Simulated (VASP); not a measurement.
Level of theory: LDA (Ceperley-Alder, Perdew-Zunger), VASP's LDA PAW potentials (set 64) (plane waves; VASP 6.6.1).

The input files of a VASP run:

### KPOINTS
```
Automatic
0
Gamma
 10 10 6
```

### INCAR
```
SYSTEM = Ni2H
PREC = Accurate
ENCUT = 300
EDIFF = 1E-6
NELM = 100
ALGO = Normal
LREAL = .FALSE.
LASPH = .TRUE.
ISMEAR = 0
SIGMA = 0.136
LMAXMIX = 4
LWAVE = .FALSE.
LCHARG = .FALSE.
ISIF = 2
ISPIN = 2
LORBIT = 11
```

File POSCAR:
```
Ni2H
1
    2.4710350000     0.0000000000     0.0000000000
   -1.2355170000     2.1399790000     0.0000000000
    0.0000000000     0.0000000000     4.1096580000
Ni H
2 1
Direct
  0.0000000000   0.0000000000   0.2887000000
  0.3333330000   0.6666670000   0.7705700000
  0.6666670000   0.3333330000   0.0247400000
```

POTCAR, in this order: Ni H (LDA.64 set). Program: vasp_std. The INCAR's line for the spin-polarised start is left out here.

The run wrote:

**OUTCAR**
```
 ion  position               nearest neighbor table
   1  0.000  0.000  0.289-   3 1.79   3 1.79   3 1.79   2 2.44   2 2.44   2 2.44   2 2.56   2 2.56
                             2 2.56
   2  0.333  0.667  0.771-   3 1.77   3 1.77   3 1.77   1 2.44   1 2.44   1 2.44   1 2.56   1 2.56
                             1 2.56
   3  0.667  0.333  0.025-   2 1.77   2 1.77   2 1.77   1 1.79   1 1.79   1 1.79
  LATTYP: Found a hexagonal cell.
 ALAT       =     2.4710350000
 C/A-ratio  =     1.6631322503
 Subroutine PRICEL returns:
 Original cell was already a primitive cell.
 Subroutine GETGRP returns: Found  6 space group operations
The static configuration has the point symmetry C_3v.
The dynamic configuration has the point symmetry C_3v.
The overall configuration has the point symmetry C_3v.
 Subroutine INISYM returns: Found  6 space group operations
 Subroutine IBZKPT returns following result:
 Found     72 irreducible k-points:

 Following reciprocal coordinates:
            Coordinates               Weight
  0.000000  0.000000  0.000000      1.000000
  0.100000  0.000000  0.000000      6.000000
  0.200000  0.000000  0.000000      6.000000
  0.300000 -0.000000  0.000000      6.000000
...
```

### OSZICAR
```
       N       E                     dE             d eps       ncg     rms          rms(c)
DAV:   1     0.615003260517E+02    0.61500E+02   -0.69544E+03  4784   0.124E+03
DAV:   2    -0.170376691976E+02   -0.78538E+02   -0.75006E+02  4624   0.230E+02
DAV:   3    -0.185854355123E+02   -0.15478E+01   -0.15345E+01  5808   0.428E+01
DAV:   4    -0.186009761460E+02   -0.15541E-01   -0.15539E-01  6024   0.344E+00
DAV:   5    -0.186012224663E+02   -0.24632E-03   -0.24632E-03  5792   0.371E-01    0.190E+01
DAV:   6    -0.175730215707E+02    0.10282E+01   -0.13521E+01  5224   0.766E+01    0.927E+00
DAV:   7    -0.170504164056E+02    0.52261E+00   -0.35431E+00  5296   0.385E+01    0.558E+00
DAV:   8    -0.174712191184E+02   -0.42080E+00   -0.52030E+00  6072   0.478E+01    0.964E+00
DAV:   9    -0.169289297965E+02    0.54229E+00   -0.14803E+00  6128   0.300E+01    0.113E+00
DAV:  10    -0.169275724164E+02    0.13574E-02   -0.29576E-02  5720   0.217E+00    0.457E-01
DAV:  11    -0.169265953484E+02    0.97707E-03   -0.26589E-03  7200   0.933E-01    0.203E-01
DAV:  12    -0.169265934060E+02    0.19424E-05   -0.64276E-04  7184   0.399E-01    0.937E-02
DAV:  13    -0.169266498474E+02   -0.56441E-04   -0.73798E-04  6176   0.381E-01    0.533E-02
DAV:  14    -0.169266687811E+02   -0.18934E-04   -0.78546E-05  6504   0.134E-01    0.428E-02
DAV:  15    -0.169266811602E+02   -0.12379E-04   -0.56087E-06  4328   0.390E-02    0.413E-02
DAV:  16    -0.169267250188E+02   -0.43859E-04   -0.33293E-05  5552   0.114E-01    0.479E-02
DAV:  17    -0.169267699413E+02   -0.44922E-04   -0.32508E-05  5640   0.109E-01    0.465E-02
DAV:  18    -0.169268158674E+02   -0.45926E-04   -0.10801E-03  5352   0.655E-01    0.547E-02
DAV:  19    -0.169268666158E+02   -0.50748E-04   -0.21187E-04  5552   0.303E-01    0.138E-02
DAV:  20    -0.169268715693E+02   -0.49535E-05   -0.21413E-05  5488   0.990E-02    0.556E-03
DAV:  21    -0.169268720228E+02   -0.45345E-06   -0.17366E-06  2680   0.274E-02
   1 F= -.16926872E+02 E0= -.16909164E+02  d E =-.354169E-01  mag=     0.2582
```

**OUTCAR**
```
------------------------ aborting loop because EDIFF is reached ----------------------------------------
  FORCE on cell =-STRESS in cart. coord.  units (eV):
  Direction    XX          YY          ZZ          XY          YZ          ZX
  --------------------------------------------------------------------------------------
  Total        0.4945456      0.4945456      0.2849081      0.0000001      0.0000000     -0.0000000
  in kB       36.4605196     36.4605168     21.0049289      0.0000085      0.0000000     -0.0000000
  external PRESSURE =      31.3086551 kB  Pullay stress =       0.0000000 kB
  volume of cell :       21.73
      direct lattice vectors                 reciprocal lattice vectors
     2.471035000  0.000000000  0.000000000     0.404688724  0.233647058  0.000000000
    -1.235517000  2.139979000  0.000000000     0.000000000  0.467294305  0.000000000
     0.000000000  0.000000000  4.109658000     0.000000000  0.000000000  0.243329250
 POSITION                                       TOTAL-FORCE (eV/Angst)
 -----------------------------------------------------------------------------------
      0.00000      0.00000      1.18646         0.000000      0.000000      0.066590
     -0.00000      1.42665      3.16678         0.000000     -0.000000     -0.120469
      1.23552      0.71333      0.10167        -0.000000      0.000000      0.053879
 -----------------------------------------------------------------------------------
    total drift:                               -0.000023      0.000013      0.001257
  FREE ENERGIE OF THE ION-ELECTRON SYSTEM (eV)
  ---------------------------------------------------
  free  energy   TOTEN  =       -16.9268720228 eV

  energy  without entropy=      -16.8914551548  energy(sigma->0) =      -16.90916359

 total charge

# of ion       s       p       d       tot
------------------------------------------
    1        0.487   0.585   8.452   9.524
    2        0.488   0.595   8.459   9.541
    3        0.514   0.043   0.000   0.556
--------------------------------------------------
tot          1.489   1.222  16.911  19.622

 magnetization (x)

# of ion       s       p       d       tot
------------------------------------------
    1       -0.000  -0.002   0.143   0.140
    2       -0.000  -0.002   0.125   0.122
    3       -0.001  -0.000   0.000  -0.001
--------------------------------------------------
tot         -0.002  -0.005   0.268   0.261
```
(Selected blocks of OUTCAR.)

### OUTCAR
```
 val. band max:       10.0174629892   @ k =   0.5000  -0.0000   0.3333

 cond. band min:      10.0232099667   @ k =  -0.1000   0.5000   0.3333


 Fermi energy:        10.0177538108

 spin component 1

 k-point     1 :       0.0000    0.0000    0.0000
  band No.  band energies     occupation
      1      -1.8469      1.00000
      2       4.9330      1.00000
      3       6.8839      1.00000
      4       7.8611      1.00000
      5       7.8611      1.00000
      6       7.8780      1.00000
      7       8.1625      1.00000
      8       8.1625      1.00000
      9       8.6869      1.00000
     10       8.6869      1.00000
     11       9.6049      0.99999
     12       9.6049      0.99999
     13      14.9756      0.00000
     14      25.9396      0.00000
     15      33.6192      0.00000
     16      33.8999      0.00000

 k-point     2 :       0.1000    0.0000    0.0000
  band No.  band energies     occupation
      1      -1.5375      1.00000
      2       5.1765      1.00000
      3       6.6006      1.00000
      4       7.5350      1.00000
      5       8.0221      1.00000
      6       8.0277      1.00000
      7       8.1154      1.00000
      8       8.2906      1.00000
      9       8.5683      1.00000
     10       8.5952      1.00000
     11       9.6485      0.99994
     12      10.2960      0.00190
     13      15.0313      0.00000
     14      24.7142      0.00000
     15      30.2761      0.00000
     16      30.7829      0.00000

 k-point     3 :       0.2000    0.0000    0.0000
  band No.  band energies     occupation
      1      -0.6517      1.00000
      2       5.7509      1.00000
      3       6.0692      1.00000
      4       7.1922      1.00000
      5       7.7603      1.00000
      6       8.2827      1.00000
      7       8.3479      1.00000
      8       8.4368      1.00000
      9       8.4803      1.00000
     10       8.7374      1.00000
     11       9.7249      0.99884
...
```

At this cut-off the stress carries a Pulay error, which pulls relaxed volumes low. The run has a spin-polarised start.

The structure comes from a computed database's Ni2H entry (P3m1); how it stands against other phases isn't given here. The cell was not relaxed at this level.
